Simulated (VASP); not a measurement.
# Fe3Ge with SCAN: from relaxation to properties, part 5 of 8

Wanted: the relaxed cell of Fe3Ge and its properties. The start is a cell from a database of measured crystal structures.

VASP 6.6.1, plane waves and PAW; the level of theory is named at each step.

Still holding for the runs below: The magnetic state follows from one typed start and may not be the lowest. The k-mesh is coarse for a metal.

So far, moment of the cell, from the last line of the log (μB): 14.8 in steps 2, 4 and 6.

### 8. Volume scan with SCAN, volume scale 0.94

This step: SCAN, spin-polarised from a ferromagnetic start; plane waves and PAW (Fe, Ge_d) (VASP 6.6.1).

An equation of state needs energies on both sides of the minimum, all on one mesh and cutoff.

Contents of INCAR:

```
SYSTEM = Fe3Ge
PREC = Accurate
ENCUT = 410
EDIFF = 1E-06
NELM = 100
ISMEAR = 1
SIGMA = 0.2
LREAL = .FALSE.
ALGO = Normal
METAGGA = SCAN
LASPH = .TRUE.
NBANDS = 60
ISPIN = 2
MAGMOM = 2.517 2.517 2.517 2.517 2.517 2.517 -0.132 -0.132
LMAXMIX = 4
LORBIT = 11
LWAVE = .FALSE.
LCHARG = .FALSE.
KPAR = 4
ISIF = 2
```

Contents of POSCAR:

```
Fe3Ge
1.0
    5.0196013024      0.0000000000      0.0000000000
   -2.5098006512      4.3471022448      0.0000000000
    0.0000000000      0.0000000000      4.1123422421
Fe Ge
6 2
Direct
    0.8388153241      0.6776306482      0.2500000000
    0.1611846759      0.8388153241      0.7500000000
    0.3223693518      0.1611846759      0.2500000000
    0.1611846759      0.3223693518      0.7500000000
    0.8388153241      0.1611846759      0.2500000000
    0.6776306482      0.8388153241      0.7500000000
    0.3333333333      0.6666666667      0.2500000000
    0.6666666667      0.3333333333      0.7500000000
```

Contents of KPOINTS:

```
Automatic mesh
0
Gamma
5 5 5
0 0 0
```

PAW data sets: Fe and Ge_d (PBE family, release 64).

Command:

```
$ mpirun -np 4 vasp_std
```

Output:

```text
[... set-up lines as in an earlier step ...]
 entering main loop
       N       E                     dE             d eps       ncg     rms          rms(c)
DAV:   1     0.638491276560E+03    0.63849E+03   -0.25959E+04  4236   0.258E+03
DAV:   2    -0.233209761641E+02   -0.66181E+03   -0.60872E+03  3600   0.594E+02
DAV:   3    -0.151797405949E+03   -0.12848E+03   -0.11692E+03  3600   0.196E+02
DAV:   4    -0.160537750222E+03   -0.87403E+01   -0.86497E+01  4104   0.615E+01
DAV:   5    -0.160682934555E+03   -0.14518E+00   -0.14510E+00  4024   0.843E+00    0.351E+01
DAV:   6    -0.150345938467E+03    0.10337E+02   -0.73234E+01  4160   0.874E+01    0.225E+01
DAV:   7    -0.147596491410E+03    0.27494E+01   -0.11255E+01  4120   0.370E+01    0.114E+01
DAV:   8    -0.147615308975E+03   -0.18818E-01   -0.12457E+00  4268   0.723E+00    0.528E+00
DAV:   9    -0.147562470613E+03    0.52838E-01   -0.28181E-01  4168   0.448E+00    0.157E+00
DAV:  10    -0.147582567002E+03   -0.20096E-01   -0.62723E-02  4160   0.166E+00    0.706E-01
DAV:  11    -0.147586964514E+03   -0.43975E-02   -0.18016E-02  4400   0.100E+00    0.245E-01
DAV:  12    -0.147587173393E+03   -0.20888E-03   -0.28314E-03  3768   0.393E-01    0.104E-01
DAV:  13    -0.147587954332E+03   -0.78094E-03   -0.45177E-04  4440   0.149E-01    0.555E-02
DAV:  14    -0.147587897079E+03    0.57254E-04   -0.17188E-04  3880   0.936E-02    0.339E-02
DAV:  15    -0.147587814745E+03    0.82333E-04   -0.37663E-05  4300   0.482E-02    0.119E-02
DAV:  16    -0.147587673138E+03    0.14161E-03   -0.11485E-05  3812   0.235E-02    0.723E-03
DAV:  17    -0.147587727908E+03   -0.54771E-04   -0.18773E-06  3004   0.100E-02    0.256E-03
DAV:  18    -0.147587726335E+03    0.15735E-05   -0.68648E-07  2448   0.471E-03    0.110E-03
DAV:  19    -0.147587724035E+03    0.22999E-05   -0.21750E-07  2048   0.287E-03    0.588E-04
DAV:  20    -0.147587723786E+03    0.24862E-06   -0.11836E-07  1952   0.202E-03
   1 F= -.14758772E+03 E0= -.14758458E+03  d E =-.942401E-02  mag=    13.7827
```

Run time: 2.5 min. Hardware: 4 MPI ranks of Intel Xeon Platinum 8259CL at 2.50GHz (Skylake/Cascade Lake), shared host; peak memory 1.1 GiB.

Parts of OUTCAR (step 8):

```text
   k-points           NKPTS =     15   k-points in BZ     NKDIM =     15   number of bands    NBANDS=     60

   ENCUT  =  410.0 eV  30.13 Ry    5.49 a.u.   8.29  8.29  6.79*2*pi/ulx,y,z

   NELECT =      76.0000    total number of electrons

 E-fermi :   8.1203

 spin component 1
 k-point     1 :       0.0000    0.0000    0.0000
  band No.  band energies     occupation
    ...
     42       7.2845      1.00000
     43       7.3161      1.00000
     44       7.4433      1.00001
     45       8.0593      0.74517
     46       8.0595      0.74448
     47       8.8573     -0.00000
     48       8.8576     -0.00000
     49      10.7210     -0.00000
     50      11.6499     -0.00000
     51      14.8110      0.00000
    ...

 k-point     2 :       0.2000    0.0000    0.0000
  band No.  band energies     occupation
    ...
     41       7.0277      1.00000
     42       7.1060      1.00000
     43       7.2458      1.00000
     44       7.2715      1.00000
     45       8.0444      0.79678
     46       8.6826     -0.00026
     47       9.4677     -0.00000
     48      10.2123     -0.00000
     49      10.9582     -0.00000
     50      11.4591     -0.00000
    ...

  Total        6.3159630      6.3159630      6.4086735      0.0000000      0.0000000      0.0000000
  in kB      112.7695457    112.7695457    114.4248625      0.0000000      0.0000000      0.0000000
  external PRESSURE =     113.3213180 kB  Pullay stress =       0.0000000 kB

 POSITION                                       TOTAL-FORCE (eV/Angst)
 -----------------------------------------------------------------------------------
      2.50980      2.94573      1.02809        -0.000000     -0.186580     -0.000000
     -1.29618      3.64642      3.08426         0.161583     -0.093290     -0.000000
      1.21362      0.70069      1.02809         0.161583      0.093290      0.000000
      0.00000      1.40137      3.08426         0.000000      0.186580      0.000000
      3.80598      0.70069      1.02809        -0.161583      0.093290      0.000000
      1.29618      3.64642      3.08426        -0.161583     -0.093290     -0.000000
     -0.00000      2.89807      1.02809         0.000000      0.000000      0.000000
      2.50980      1.44903      3.08426        -0.000000      0.000000      0.000000
 -----------------------------------------------------------------------------------
    total drift:                                0.000000     -0.000000      0.000000

  FREE ENERGIE OF THE ION-ELECTRON SYSTEM (eV)
  ---------------------------------------------------
  free  energy   TOTEN  =      -147.5877237863 eV

  energy  without entropy=     -147.5782997791  energy(sigma->0) =     -147.58458245

 magnetization (x)
# of ion       s       p       d       tot
------------------------------------------
    1       -0.003  -0.018   2.366   2.345
    2       -0.003  -0.018   2.366   2.345
    3       -0.003  -0.018   2.366   2.345
    4       -0.003  -0.018   2.366   2.345
    5       -0.003  -0.018   2.366   2.345
    6       -0.003  -0.018   2.366   2.345
    7       -0.014  -0.133   0.012  -0.134
    8       -0.014  -0.133   0.012  -0.134
--------------------------------------------------
tot         -0.043  -0.374  14.219  13.802

[... 4 parts as in an earlier step ...]

[... 16 further parts left out ...]
```

The scan keeps the cell's shape and the fractional positions fixed.

This step gave:

```yaml
scf_cycles: 20
bands: 60
irreducible_k_points: 15
free_energy_toten: -147.5877 eV
energy_at_zero_smearing: -147.5846 eV
fermi_energy: 8.120 eV
pressure: 11.33 GPa
moment_of_the_cell_from_the_last_line_of_the_log: 13.78 μB
```

Spin moment in the PAW sphere by atom:

```csv
atom,spin moment in the PAW sphere (μB)
Fe1,2.35
Fe2,2.35
Fe3,2.35
Fe4,2.35
Fe5,2.35
Fe6,2.35
Ge7,-0.13
Ge8,-0.13
```

Force by atom:

```csv
atom,x (eV/Å),y (eV/Å),z (eV/Å),size
Fe1,0.000,-0.187,0.000,0.187
Fe2,0.162,-0.093,0.000,0.187
Fe3,0.162,0.093,0.000,0.187
Fe4,0.000,0.187,0.000,0.187
Fe5,-0.162,0.093,0.000,0.187
Fe6,-0.162,-0.093,0.000,0.187
Ge7,0.000,0.000,0.000,0.000
Ge8,0.000,0.000,0.000,0.000
```

The pressure here is 11.33 GPa.

### 9. Volume scan with SCAN, volume scale 0.96

INCAR is that of step 8.

POSCAR, as its differences from that of step 8:

```diff
@@ -2,5 +2,5 @@
 1.0
-    5.0196013024      0.0000000000      0.0000000000
-   -2.5098006512      4.3471022448      0.0000000000
-    0.0000000000      0.0000000000      4.1123422421
+    5.0549517721      0.0000000000      0.0000000000
+   -2.5274758860      4.3777166496      0.0000000000
+    0.0000000000      0.0000000000      4.1413033529
 Fe Ge
```

KPOINTS is that of step 8.

Command:

```
$ mpirun -np 4 vasp_std
```

Output:

```text
[... set-up lines as in an earlier step ...]
 entering main loop
       N       E                     dE             d eps       ncg     rms          rms(c)
DAV:   1     0.638535890596E+03    0.63854E+03   -0.26317E+04  4232   0.255E+03
DAV:   2    -0.251180467543E+02   -0.66365E+03   -0.61141E+03  3600   0.597E+02
DAV:   3    -0.152075992261E+03   -0.12696E+03   -0.11578E+03  3604   0.196E+02
DAV:   4    -0.160899410525E+03   -0.88234E+01   -0.87325E+01  4104   0.614E+01
DAV:   5    -0.161046900984E+03   -0.14749E+00   -0.14741E+00  4036   0.841E+00    0.344E+01
DAV:   6    -0.150704291963E+03    0.10343E+02   -0.76614E+01  4140   0.885E+01    0.234E+01
DAV:   7    -0.147693316103E+03    0.30110E+01   -0.11964E+01  4124   0.378E+01    0.112E+01
DAV:   8    -0.147713138126E+03   -0.19822E-01   -0.13212E+00  4216   0.740E+00    0.521E+00
DAV:   9    -0.147663826451E+03    0.49312E-01   -0.29523E-01  4116   0.443E+00    0.173E+00
DAV:  10    -0.147680058228E+03   -0.16232E-01   -0.60957E-02  4108   0.164E+00    0.789E-01
DAV:  11    -0.147683143278E+03   -0.30851E-02   -0.20955E-02  4400   0.107E+00    0.251E-01
DAV:  12    -0.147682851631E+03    0.29165E-03   -0.38221E-03  3756   0.450E-01    0.887E-02
DAV:  13    -0.147683294180E+03   -0.44255E-03   -0.51003E-04  4224   0.153E-01    0.410E-02
DAV:  14    -0.147683066658E+03    0.22752E-03   -0.13210E-04  3744   0.807E-02    0.284E-02
DAV:  15    -0.147683023297E+03    0.43361E-04   -0.33917E-05  4284   0.448E-02    0.119E-02
DAV:  16    -0.147682856986E+03    0.16631E-03   -0.95237E-06  3932   0.234E-02    0.501E-03
DAV:  17    -0.147682898381E+03   -0.41395E-04   -0.17615E-06  2968   0.931E-03    0.176E-03
DAV:  18    -0.147682894900E+03    0.34808E-05   -0.53568E-07  2244   0.425E-03    0.825E-04
DAV:  19    -0.147682896721E+03   -0.18209E-05   -0.23116E-07  2048   0.270E-03    0.394E-04
DAV:  20    -0.147682895211E+03    0.15102E-05   -0.15494E-07  1960   0.216E-03    0.233E-04
DAV:  21    -0.147682897682E+03   -0.24705E-05   -0.80563E-08  1928   0.170E-03    0.174E-04
DAV:  22    -0.147682899322E+03   -0.16403E-05   -0.48345E-08  1932   0.121E-03    0.137E-04
DAV:  23    -0.147682900122E+03   -0.80054E-06   -0.26711E-08  1920   0.865E-04
   1 F= -.14768290E+03 E0= -.14767785E+03  d E =-.151418E-01  mag=    14.2044
```

Elapsed: 2.8 min, on 4 MPI ranks; peak memory 1.1 GiB; 11 min of CPU time.

Parts of OUTCAR (step 9):

```text
   ENCUT  =  410.0 eV  30.13 Ry    5.49 a.u.   8.35  8.35  6.84*2*pi/ulx,y,z

   NELECT =      76.0000    total number of electrons

 E-fermi :   7.8854

 spin component 1
 k-point     1 :       0.0000    0.0000    0.0000
  band No.  band energies     occupation
    ...
     42       6.9471      1.00000
     43       6.9840      1.00000
     44       7.0999      1.00000
     45       7.7213      0.99514
     46       7.7214      0.99502
     47       8.5350     -0.00002
     48       8.5353     -0.00002
     49      10.3715     -0.00000
     50      11.3058     -0.00000
     51      14.3765      0.00000
    ...

 k-point     2 :       0.2000    0.0000    0.0000
  band No.  band energies     occupation
    ...
     41       6.7477      1.00000
     42       6.7790      1.00000
     43       6.9124      1.00000
     44       6.9412      1.00000
     45       7.7069      1.01013
     46       8.3278     -0.00381
     47       9.1364     -0.00000
     48       9.8922     -0.00000
     49      10.6115     -0.00000
     50      11.1118     -0.00000
    ...

  Total        4.2564277      4.2564277      4.2159799      0.0000000     -0.0000000      0.0000000
  in kB       74.4139123     74.4139123     73.7067739      0.0000000     -0.0000000      0.0000000
  external PRESSURE =      74.1781995 kB  Pullay stress =       0.0000000 kB

 POSITION                                       TOTAL-FORCE (eV/Angst)
 -----------------------------------------------------------------------------------
      2.52748      2.96647      1.03533        -0.000000     -0.121324      0.000000
     -1.30530      3.67210      3.10598         0.105069     -0.060662      0.000000
      1.22217      0.70562      1.03533         0.105069      0.060662     -0.000000
      0.00000      1.41124      3.10598         0.000000      0.121324     -0.000000
      3.83278      0.70562      1.03533        -0.105069      0.060662      0.000000
      1.30530      3.67210      3.10598        -0.105069     -0.060662      0.000000
     -0.00000      2.91848      1.03533        -0.000000      0.000000      0.000000
      2.52748      1.45924      3.10598        -0.000000      0.000000      0.000000
 -----------------------------------------------------------------------------------
    total drift:                               -0.000000      0.000000     -0.000000

  FREE ENERGIE OF THE ION-ELECTRON SYSTEM (eV)
  ---------------------------------------------------
  free  energy   TOTEN  =      -147.6829001225 eV

  energy  without entropy=     -147.6677582926  energy(sigma->0) =     -147.67785285

 magnetization (x)
# of ion       s       p       d       tot
------------------------------------------
    1       -0.003  -0.019   2.439   2.417
    2       -0.003  -0.019   2.439   2.417
    3       -0.003  -0.019   2.439   2.417
    4       -0.003  -0.019   2.439   2.417
    5       -0.003  -0.019   2.439   2.417
    6       -0.003  -0.019   2.439   2.417
    7       -0.013  -0.129   0.010  -0.132
    8       -0.013  -0.129   0.010  -0.132
--------------------------------------------------
tot         -0.042  -0.374  14.653  14.238

[... 5 parts as in an earlier step ...]

[... 16 further parts left out ...]
```

This step gave:

| Property | Result |
| --- | --- |
| SCF cycles | 23 |
| free energy (TOTEN) | -147.6829 eV |
| energy at zero smearing | -147.6779 eV |
| Fermi energy | 7.885 eV |
| pressure | 7.418 GPa |
| moment of the cell, from the last line of the log | 14.20 μB |

Spin moment in the PAW sphere by atom:

```csv
atom,spin moment in the PAW sphere (μB)
Fe1,2.42
Fe2,2.42
Fe3,2.42
Fe4,2.42
Fe5,2.42
Fe6,2.42
Ge7,-0.13
Ge8,-0.13
```

Force by atom:

```csv
atom,x (eV/Å),y (eV/Å),z (eV/Å),size
Fe1,0.000,-0.121,0.000,0.121
Fe2,0.105,-0.061,0.000,0.121
Fe3,0.105,0.061,0.000,0.121
Fe4,0.000,0.121,0.000,0.121
Fe5,-0.105,0.061,0.000,0.121
Fe6,-0.105,-0.061,0.000,0.121
Ge7,0.000,0.000,0.000,0.000
Ge8,0.000,0.000,0.000,0.000
```

The pressure falls from 11.33 to 7.42 GPa.

The run ends at a pressure of 7.42 GPa, with forces up to 0.12 eV/Å.

### 10. Volume scan with SCAN, volume scale 0.98

INCAR is that of step 9.

POSCAR, as its differences from that of step 9:

```diff
@@ -2,5 +2,5 @@
 1.0
-    5.0549517721      0.0000000000      0.0000000000
-   -2.5274758860      4.3777166496      0.0000000000
-    0.0000000000      0.0000000000      4.1413033529
+    5.0898146101      0.0000000000      0.0000000000
+   -2.5449073050      4.4079087530      0.0000000000
+    0.0000000000      0.0000000000      4.1698649682
 Fe Ge
```

KPOINTS is that of step 9.

Command:

```
$ mpirun -np 4 vasp_std
```

Output:

```text
[... set-up lines as in an earlier step ...]
 entering main loop
       N       E                     dE             d eps       ncg     rms          rms(c)
DAV:   1     0.638698251117E+03    0.63870E+03   -0.26069E+04  4208   0.253E+03
DAV:   2    -0.252549306429E+02   -0.66395E+03   -0.61084E+03  3600   0.596E+02
DAV:   3    -0.152471163506E+03   -0.12722E+03   -0.11620E+03  3604   0.195E+02
DAV:   4    -0.161211648069E+03   -0.87405E+01   -0.86498E+01  4100   0.610E+01
[...]
DAV:  20    -0.147737974167E+03    0.24028E-05   -0.15695E-07  1980   0.232E-03    0.289E-04
DAV:  21    -0.147737975409E+03   -0.12418E-05   -0.96534E-08  1940   0.164E-03    0.170E-04
DAV:  22    -0.147737976215E+03   -0.80662E-06   -0.56479E-08  1932   0.129E-03
   1 F= -.14773798E+03 E0= -.14773640E+03  d E =-.473620E-02  mag=    14.5540
```

Elapsed: 2.8 min, on 4 MPI ranks; peak memory 1.1 GiB; 11 min of CPU time.

OUTCAR, selected parts (step 10):

```text
  Total        2.2194264      2.2194264      2.1168219      0.0000000     -0.0000000      0.0000000
  in kB       38.0097295     38.0097295     36.2525318      0.0000000     -0.0000000      0.0000000
  external PRESSURE =      37.4239970 kB  Pullay stress =       0.0000000 kB

 POSITION                                       TOTAL-FORCE (eV/Angst)
 -----------------------------------------------------------------------------------
      2.54491      2.98693      1.04247        -0.000000     -0.069175      0.000000
     -1.31431      3.69742      3.12740         0.059907     -0.034587     -0.000000
      1.23060      0.71049      1.04247         0.059907      0.034587      0.000000
      0.00000      1.42097      3.12740         0.000000      0.069175     -0.000000
      3.85921      0.71049      1.04247        -0.059907      0.034587      0.000000
      1.31431      3.69742      3.12740        -0.059907     -0.034587     -0.000000
     -0.00000      2.93861      1.04247        -0.000000     -0.000000      0.000000
      2.54491      1.46930      3.12740         0.000000     -0.000000      0.000000
 -----------------------------------------------------------------------------------
    total drift:                               -0.000000      0.000000      0.000000

  FREE ENERGIE OF THE ION-ELECTRON SYSTEM (eV)
  ---------------------------------------------------
  free  energy   TOTEN  =      -147.7379762155 eV

  energy  without entropy=     -147.7332400204  energy(sigma->0) =     -147.73639748

 magnetization (x)
# of ion       s       p       d       tot
------------------------------------------
    1       -0.003  -0.020   2.501   2.478
    2       -0.003  -0.020   2.501   2.478
    3       -0.003  -0.020   2.501   2.478
    4       -0.003  -0.020   2.501   2.478
    5       -0.003  -0.020   2.501   2.478
    6       -0.003  -0.020   2.501   2.478
    7       -0.012  -0.126   0.007  -0.131
    8       -0.012  -0.126   0.007  -0.131
--------------------------------------------------
tot         -0.040  -0.375  15.024  14.608

[... 1 part as in an earlier step ...]

[... 2 further parts left out ...]
[key lines of the parts left out:]
E-fermi :   7.6666
```

Spin moment in the PAW sphere by atom:

```csv
atom,spin moment in the PAW sphere (μB)
Fe1,2.48
Fe2,2.48
Fe3,2.48
Fe4,2.48
Fe5,2.48
Fe6,2.48
Ge7,-0.13
Ge8,-0.13
```

The pressure falls from 7.42 to 3.74 GPa.

The run ends at a pressure of 3.74 GPa, with forces up to 0.069 eV/Å.

### 11. Volume scan with SCAN, volume scale 1

INCAR is that of step 10.

POSCAR, as its differences from that of step 10:

```diff
@@ -2,5 +2,5 @@
 1.0
-    5.0898146101      0.0000000000      0.0000000000
-   -2.5449073050      4.4079087530      0.0000000000
-    0.0000000000      0.0000000000      4.1698649682
+    5.1242062926      0.0000000000      0.0000000000
+   -2.5621031463      4.4376928237      0.0000000000
+    0.0000000000      0.0000000000      4.1980405862
 Fe Ge
```

KPOINTS is that of step 10.

Command:

```
$ mpirun -np 4 vasp_std
```

Output:

```text
[... set-up lines as in an earlier step ...]
 entering main loop
       N       E                     dE             d eps       ncg     rms          rms(c)
DAV:   1     0.626133319137E+03    0.62613E+03   -0.26344E+04  4204   0.254E+03
DAV:   2    -0.278577394034E+02   -0.65399E+03   -0.60358E+03  3600   0.582E+02
DAV:   3    -0.152833550406E+03   -0.12498E+03   -0.11335E+03  3600   0.193E+02
DAV:   4    -0.161479928074E+03   -0.86464E+01   -0.85472E+01  4068   0.608E+01
[...]
DAV:  19    -0.147753658717E+03   -0.83559E-05   -0.42253E-07  2168   0.351E-03    0.610E-04
DAV:  20    -0.147753655874E+03    0.28435E-05   -0.16270E-07  1992   0.255E-03    0.326E-04
DAV:  21    -0.147753656297E+03   -0.42368E-06   -0.10893E-07  1952   0.173E-03
   1 F= -.14775366E+03 E0= -.14775486E+03  d E =0.361638E-02  mag=    14.7568
```

Wall time 2.6 min (4 MPI ranks); peak memory 1.1 GiB.

OUTCAR, selected parts (step 11):

```text
  Total       -0.0111312     -0.0111312      0.0123325      0.0000000      0.0000000      0.0000000
  in kB       -0.1868189     -0.1868189      0.2069821      0.0000000      0.0000000      0.0000000
  external PRESSURE =      -0.0555519 kB  Pullay stress =       0.0000000 kB

 POSITION                                       TOTAL-FORCE (eV/Angst)
 -----------------------------------------------------------------------------------
      2.56210      3.00712      1.04951        -0.000000     -0.008789      0.000000
     -1.32319      3.72240      3.14853         0.007612     -0.004395     -0.000000
      1.23892      0.71529      1.04951         0.007612      0.004395      0.000000
      0.00000      1.43058      3.14853         0.000000      0.008789     -0.000000
      3.88529      0.71529      1.04951        -0.007612      0.004395      0.000000
      1.32319      3.72240      3.14853        -0.007612     -0.004395     -0.000000
     -0.00000      2.95846      1.04951        -0.000000      0.000000     -0.000000
      2.56210      1.47923      3.14853         0.000000     -0.000000     -0.000000
 -----------------------------------------------------------------------------------
    total drift:                               -0.000000      0.000000      0.000000

  FREE ENERGIE OF THE ION-ELECTRON SYSTEM (eV)
  ---------------------------------------------------
  free  energy   TOTEN  =      -147.7536562974 eV

  energy  without entropy=     -147.7572726770  energy(sigma->0) =     -147.75486176

[... 3 parts as in an earlier step ...]

[... 1 further part left out ...]
[key lines of the parts left out:]
E-fermi :   7.4580
```

The pressure falls from 3.74 to -0.01 GPa.

The run ends at a pressure of -0.01 GPa, with forces up to 0.0088 eV/Å.

[end of part 5 of 8]

[Lines on the potential files, build, host, timing and source positions are cut from VASP's logs without a mark.]

[Logs are printed without paths, hosts, clocks, repeated set-up lines and the standing remarks that a program may print on its own settings, such as how far it seeks lower states.]

[Hosts, paths, dates, database ids (printed as entryN), source tags and the programs' standing remarks are cut or masked in the printed files.]

[A measured line is paired with the nearest computed mode of its activity, which favours agreement.]

[In band tables of VASP the shares of atoms and orbitals are scaled to a sum of 1 inside the atoms' spheres.]
